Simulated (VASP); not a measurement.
Computed with PBE GGA, VASP's PBE PAW potentials (set 64) (plane waves; VASP).

VASP input:

INCAR:
```
SYSTEM = Ga atom
PREC = Normal
ENCUT = 520
EDIFF = 1E-6
NELM = 100
ALGO = Normal
LREAL = .FALSE.
LASPH = .TRUE.
ISMEAR = 0
SIGMA = 0.01
GGA = PE
LMAXMIX = 4
ISPIN = 2
MAGMOM = 1
LORBIT = 10
LWAVE = .TRUE.
LCHARG = .FALSE.
ISYM = 0
NUPDOWN = 1
```

File POSCAR:
```
Ga atom
12.0
  1.0000000000   0.0000000000   0.0000000000
  0.0000000000   1.0416666667   0.0000000000
  0.0000000000   0.0000000000   1.0833333333
Ga
1
Cart
  0.0000000000   0.0000000000   0.0000000000
```

KPOINTS:
```
Regular mesh
0
gamma
  1 1 1
0 0 0
```

POTCAR, in this order: Ga_d (PBE.64 set). Program: vasp_gam.

Output

File OUTCAR:
```
 ion  position               nearest neighbor table
   1  0.000  0.000  0.000-
 Subroutine IBZKPT returns following result:
 Found      1 irreducible k-points:

 Following reciprocal coordinates:
            Coordinates               Weight
  0.000000  0.000000  0.000000      1.000000
   k-points           NKPTS =      1   k-points in BZ     NKDIM =      1   number of bands    NBANDS=     11
   number of dos      NEDOS =    301   number of ions     NIONS =      1
   total plane-waves  NPLWV = 392000
   dimension x,y,z NGX =    70 NGY =   70 NGZ =   80
   dimension x,y,z NGXF=   140 NGYF=  140 NGZF=  160
   ions per type =               1
   PREC   = normal    normal or accurate (medium, high low for compatibility)
   ISTART =      0    job   : 0-new  1-cont  2-samecut
   ICHARG =      2    charge: 1-file 2-atom 10-const
   ISPIN  =      2    spin polarized calculation?
   LNONCOLLINEAR =      F non collinear calculations
   LSORBIT =      F    spin-orbit coupling
   INIWAV =      1    electr: 0-lowe 1-rand  2-diag
   ENCUT  =  520.0 eV  38.22 Ry    6.18 a.u.  22.31 23.24 24.17*2*pi/ulx,y,z
   NELM   =    100;   NELMIN=  2; NELMDL= -5     # of ELM steps
   EDIFF  = 0.1E-05   stopping-criterion for ELM
   LREAL  =      F    real-space projection
...
```

OSZICAR:
```
...
DAV:  10     0.257792744783E-01    0.11701E+00   -0.10884E-01    50   0.198E+00    0.169E-01
DAV:  11    -0.147521137393E+00   -0.17330E+00   -0.11693E-01    44   0.149E+00    0.185E-01
DAV:  12    -0.208105074864E+00   -0.60584E-01   -0.24508E-02    47   0.667E-01    0.153E-01
DAV:  13    -0.228797757687E+00   -0.20693E-01   -0.76440E-03    47   0.358E-01    0.149E-01
DAV:  14    -0.228633296983E+00    0.16446E-03   -0.14962E-04    56   0.154E-01    0.146E-01
DAV:  15    -0.252682914342E+00   -0.24050E-01   -0.15165E-02    47   0.505E-01    0.141E-01
DAV:  16    -0.264834020529E+00   -0.12151E-01   -0.14934E-02    50   0.507E-01    0.113E-01
DAV:  17    -0.265813009944E+00   -0.97899E-03   -0.21195E-03    56   0.405E-01    0.100E-01
DAV:  18    -0.267280430192E+00   -0.14674E-02   -0.49351E-04    44   0.200E-01    0.956E-02
DAV:  19    -0.267675156053E+00   -0.39473E-03   -0.67147E-05    61   0.758E-02    0.954E-02
DAV:  20    -0.267736294199E+00   -0.61138E-04   -0.79299E-06    50   0.328E-02    0.964E-02
DAV:  21    -0.270962373224E+00   -0.32261E-02   -0.69872E-03    44   0.831E-01    0.791E-02
DAV:  22    -0.274629855558E+00   -0.36675E-02   -0.54165E-03    50   0.105E+00    0.708E-02
DAV:  23    -0.275688321759E+00   -0.10585E-02   -0.24050E-03    47   0.449E-01    0.753E-02
DAV:  24    -0.275742889616E+00   -0.54568E-04   -0.31764E-04    56   0.280E-01    0.759E-02
DAV:  25    -0.275831798802E+00   -0.88909E-04   -0.14808E-05    47   0.361E-02    0.735E-02
DAV:  26    -0.277426792922E+00   -0.15950E-02   -0.34666E-03    44   0.686E-01    0.481E-02
DAV:  27    -0.278755335657E+00   -0.13285E-02   -0.12004E-02    50   0.132E+00    0.625E-02
DAV:  28    -0.279299744024E+00   -0.54441E-03   -0.64535E-03    50   0.769E-01    0.696E-02
DAV:  29    -0.280544319398E+00   -0.12446E-02   -0.19918E-03    50   0.481E-01    0.437E-02
DAV:  30    -0.282688804456E+00   -0.21445E-02   -0.98140E-03    44   0.106E+00    0.452E-02
DAV:  31    -0.283379493797E+00   -0.69069E-03   -0.43683E-03    50   0.988E-01    0.856E-02
DAV:  32    -0.283850111536E+00   -0.47062E-03   -0.17374E-03    56   0.477E-01    0.721E-02
DAV:  33    -0.283877394887E+00   -0.27283E-04   -0.11017E-03    47   0.351E-01    0.570E-02
DAV:  34    -0.283824956623E+00    0.52438E-04   -0.17027E-04    56   0.133E-01    0.577E-02
DAV:  35    -0.283829977202E+00   -0.50206E-05   -0.36138E-04    47   0.164E-01    0.650E-02
DAV:  36    -0.284383229065E+00   -0.55325E-03   -0.25367E-03    50   0.685E-01    0.601E-02
DAV:  37    -0.285086756890E+00   -0.70353E-03   -0.66730E-03    50   0.113E+00    0.604E-02
DAV:  38    -0.285223613338E+00   -0.13686E-03   -0.26570E-03    56   0.492E-01    0.700E-02
DAV:  39    -0.285261156788E+00   -0.37543E-04   -0.26102E-04    50   0.258E-01    0.683E-02
DAV:  40    -0.285281204027E+00   -0.20047E-04   -0.96995E-05    50   0.152E-01    0.757E-02
DAV:  41    -0.285312046878E+00   -0.30843E-04   -0.12764E-04    44   0.103E-01    0.683E-02
DAV:  42    -0.285135683280E+00    0.17636E-03   -0.35418E-03    50   0.737E-01    0.813E-02
DAV:  43    -0.285676447420E+00   -0.54076E-03   -0.37935E-03    44   0.695E-01    0.582E-02
DAV:  44    -0.285822923281E+00   -0.14648E-03   -0.32375E-03    50   0.562E-01    0.587E-02
DAV:  45    -0.285726961234E+00    0.95962E-04   -0.84421E-04    56   0.246E-01    0.700E-02
DAV:  46    -0.285668985654E+00    0.57976E-04   -0.80362E-04    50   0.196E-01    0.791E-02
DAV:  47    -0.285587112290E+00    0.81873E-04   -0.16993E-03    50   0.293E-01    0.907E-02
DAV:  48    -0.285741145369E+00   -0.15403E-03   -0.10761E-03    44   0.359E-01    0.802E-02
DAV:  49    -0.286311594804E+00   -0.57045E-03   -0.63032E-03    44   0.617E-01    0.399E-02
DAV:  50    -0.286620789037E+00   -0.30919E-03   -0.10788E-03    50   0.317E-01    0.679E-02
DAV:  51    -0.286742750872E+00   -0.12196E-03   -0.22371E-03    53   0.409E-01    0.396E-02
DAV:  52    -0.286796105408E+00   -0.53355E-04   -0.32897E-04    50   0.240E-01    0.240E-02
DAV:  53    -0.286870246953E+00   -0.74142E-04   -0.11383E-03    50   0.309E-01    0.124E-02
DAV:  54    -0.286965323439E+00   -0.95076E-04   -0.28912E-03    50   0.407E-01    0.257E-02
DAV:  55    -0.287019550064E+00   -0.54227E-04   -0.22975E-04    56   0.246E-01    0.181E-02
DAV:  56    -0.287046703083E+00   -0.27153E-04   -0.15722E-04    44   0.133E-01    0.134E-02
DAV:  57    -0.287068541524E+00   -0.21838E-04   -0.69682E-04    50   0.185E-01    0.186E-02
DAV:  58    -0.287111446288E+00   -0.42905E-04   -0.26748E-04    53   0.205E-01    0.137E-02
DAV:  59    -0.287134186844E+00   -0.22741E-04   -0.26165E-04    50   0.150E-01    0.157E-02
DAV:  60    -0.287154327826E+00   -0.20141E-04   -0.11277E-04    50   0.121E-01    0.139E-02
DAV:  61    -0.287152698389E+00    0.16294E-05   -0.12283E-04    50   0.132E-01    0.154E-02
DAV:  62    -0.287154351587E+00   -0.16532E-05   -0.34086E-05    64   0.725E-02    0.160E-02
DAV:  63    -0.287159931774E+00   -0.55802E-05   -0.36326E-05    50   0.944E-02    0.155E-02
DAV:  64    -0.287168058275E+00   -0.81265E-05   -0.53760E-05    44   0.555E-02    0.153E-02
DAV:  65    -0.287173736923E+00   -0.56786E-05   -0.81309E-05    50   0.629E-02    0.151E-02
DAV:  66    -0.287169350309E+00    0.43866E-05   -0.41973E-04    50   0.195E-01    0.158E-02
DAV:  67    -0.287164578639E+00    0.47717E-05   -0.27073E-04    50   0.151E-01    0.160E-02
DAV:  68    -0.287170274896E+00   -0.56963E-05   -0.71096E-05    52   0.777E-02    0.133E-02
DAV:  69    -0.287171030165E+00   -0.75527E-06   -0.18019E-05    44   0.345E-02    0.125E-02
DAV:  70    -0.287176010743E+00   -0.49806E-05   -0.13151E-04    44   0.844E-02    0.114E-02
DAV:  71    -0.287187034340E+00   -0.11024E-04   -0.16305E-04    56   0.152E-01    0.104E-02
DAV:  72    -0.287192863328E+00   -0.58290E-05   -0.37995E-05    56   0.601E-02    0.104E-02
DAV:  73    -0.287194568082E+00   -0.17048E-05   -0.65889E-06    44   0.208E-02    0.105E-02
DAV:  74    -0.287188289425E+00    0.62787E-05   -0.42690E-05    44   0.941E-02    0.111E-02
DAV:  75    -0.287176598348E+00    0.11691E-04   -0.13452E-04    44   0.126E-01    0.120E-02
DAV:  76    -0.287167523336E+00    0.90750E-05   -0.22112E-04    44   0.106E-01    0.129E-02
DAV:  77    -0.287159702222E+00    0.78211E-05   -0.53314E-05    50   0.807E-02    0.130E-02
DAV:  78    -0.287166704654E+00   -0.70024E-05   -0.18254E-05    44   0.731E-02    0.126E-02
DAV:  79    -0.287174355192E+00   -0.76505E-05   -0.15263E-05    53   0.516E-02    0.122E-02
DAV:  80    -0.287203774356E+00   -0.29419E-04   -0.82946E-04    44   0.299E-01    0.107E-02
DAV:  81    -0.287214518119E+00   -0.10744E-04   -0.16414E-04    56   0.145E-01    0.898E-03
DAV:  82    -0.287232501029E+00   -0.17983E-04   -0.31844E-04    47   0.151E-01    0.899E-03
DAV:  83    -0.287240969483E+00   -0.84685E-05   -0.56810E-05    56   0.715E-02    0.993E-03
DAV:  84    -0.287250318720E+00   -0.93492E-05   -0.47866E-05    53   0.817E-02    0.958E-03
DAV:  85    -0.287254141717E+00   -0.38230E-05   -0.85859E-06    55   0.279E-02    0.935E-03
DAV:  86    -0.287261198259E+00   -0.70565E-05   -0.24395E-05    44   0.626E-02    0.902E-03
DAV:  87    -0.287271091994E+00   -0.98937E-05   -0.63723E-05    50   0.118E-01    0.905E-03
DAV:  88    -0.287276221062E+00   -0.51291E-05   -0.38742E-05    50   0.549E-02    0.910E-03
DAV:  89    -0.287280931315E+00   -0.47103E-05   -0.93882E-06    50   0.451E-02    0.896E-03
DAV:  90    -0.287290647479E+00   -0.97162E-05   -0.99916E-05    56   0.995E-02    0.874E-03
DAV:  91    -0.287303441487E+00   -0.12794E-04   -0.19927E-04    50   0.174E-01    0.705E-03
DAV:  92    -0.287305673830E+00   -0.22323E-05   -0.40692E-05    56   0.811E-02    0.752E-03
DAV:  93    -0.287304080201E+00    0.15936E-05   -0.22512E-05    53   0.286E-02    0.793E-03
DAV:  94    -0.287315580802E+00   -0.11501E-04   -0.23053E-04    50   0.129E-01    0.720E-03
DAV:  95    -0.287321439843E+00   -0.58590E-05   -0.59631E-05    56   0.865E-02    0.769E-03
DAV:  96    -0.287327832264E+00   -0.63924E-05   -0.78124E-05    47   0.121E-01    0.914E-03
DAV:  97    -0.287330065219E+00   -0.22330E-05   -0.21532E-05    56   0.606E-02    0.948E-03
DAV:  98    -0.287330401651E+00   -0.33643E-06   -0.83305E-07    39   0.140E-02
   1 F= -.28733040E+00 E0= -.28733040E+00  d E =-.532657E-16  mag=     1.0000
```

**OUTCAR**
```
------------------------ aborting loop because EDIFF is reached ----------------------------------------
  FORCE on cell =-STRESS in cart. coord.  units (eV):
  Direction    XX          YY          ZZ          XY          YZ          ZX
  --------------------------------------------------------------------------------------
  Total       -0.0098541     -0.0119699      0.0026181     -0.0166685     -0.0065132      0.0075632
  in kB       -0.0080964     -0.0098348      0.0021511     -0.0136953     -0.0053515      0.0062142
  external PRESSURE =      -0.0052600 kB  Pullay stress =       0.0000000 kB
  volume of cell :     1950.00
      direct lattice vectors                 reciprocal lattice vectors
    12.000000000  0.000000000  0.000000000     0.083333333  0.000000000  0.000000000
     0.000000000 12.500000000  0.000000000     0.000000000  0.080000000  0.000000000
     0.000000000  0.000000000 13.000000000     0.000000000  0.000000000  0.076923077
 POSITION                                       TOTAL-FORCE (eV/Angst)
 -----------------------------------------------------------------------------------
      0.00000      0.00000      0.00000         0.000008     -0.000026     -0.000008
 -----------------------------------------------------------------------------------
    total drift:                                0.000008     -0.000026     -0.000008
  FREE ENERGIE OF THE ION-ELECTRON SYSTEM (eV)
  ---------------------------------------------------
  free  energy   TOTEN  =        -0.2873304017 eV

  energy  without entropy=       -0.2873304017  energy(sigma->0) =       -0.28733040

 total charge

# of ion       s       p       d       tot
------------------------------------------
    1        1.193   0.280   9.914  11.387

 magnetization (x)

# of ion       s       p       d       tot
------------------------------------------
    1       -0.007   0.280  -0.002   0.271
```
(Selected blocks of OUTCAR.)

The atom may not be in its lowest state.

The cell is a free atom in a box.
